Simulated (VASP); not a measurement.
HfO2:

```
Hf O
1.0
     0.00000    2.60000    2.60000
     2.60000    0.00000    2.60000
     2.60000    2.60000    0.00000
Hf O
1 2
Direct
  0.00000 0.00000 0.00000
  0.25000 0.25000 0.25000
  0.75000 0.75000 0.75000
```

The cell was built by a generator and needn't be a form met in nature.

Base run:

| Item | Value |
| --- | --- |
| Program | VASP 6.6.1 |
| Functional | PBEsol |
| Potentials or basis | VASP PAW PBE potentials, release 64 (Hf_pv, O) |
| Cutoff | 700 eV |
| k mesh | 6 × 6 × 6 |
| Occupations | gaussian, width 0.05 eV |
| Spin | no spin polarisation |

Its results: band gap on the k mesh 3.48 eV, direct; pressure -23.1 GPa.

After a change of settings the same cell gave: band gap on the k mesh 3.40 eV, direct; pressure -28.5 GPa. Which change was it?
A. functional from PBEsol to HSE06; further incar settings from ALGO = Fast; EDIFF = 1e-06 to ALGO = Normal; EDIFF = 1e-06
B. functional from PBEsol to PBE
C. functional from PBEsol to LDA; potentials or basis from VASP PAW PBE potentials, release 64 (Hf_pv, O) to VASP PAW LDA potentials, release 64 (Hf_pv, O)

C.

Caveats: spin-orbit coupling is left out, which moves the levels of the heavy elements; so large a pressure means that the cell lies far from this level's equilibrium, or that cutoff or potentials fall short (some runs); the potentials were made for another functional, which shifts forces and pressure (some runs); the pressure on the cell as given is tens of GPa (some runs).

Wall time of the runs with 3 atoms in the input: LDA single point, 11 s; PBEsol single point, 13 s; PBE single point, 13 s; HSE06 single point, 57 min. They ran on one MPI rank of Intel Xeon Platinum 8259CL (Skylake/Cascade Lake). Launch command: `mpirun -np 1 vasp_std > vasp.out`. This isn't a like-for-like benchmark. The hosts were shared with other jobs, which can slow a run.
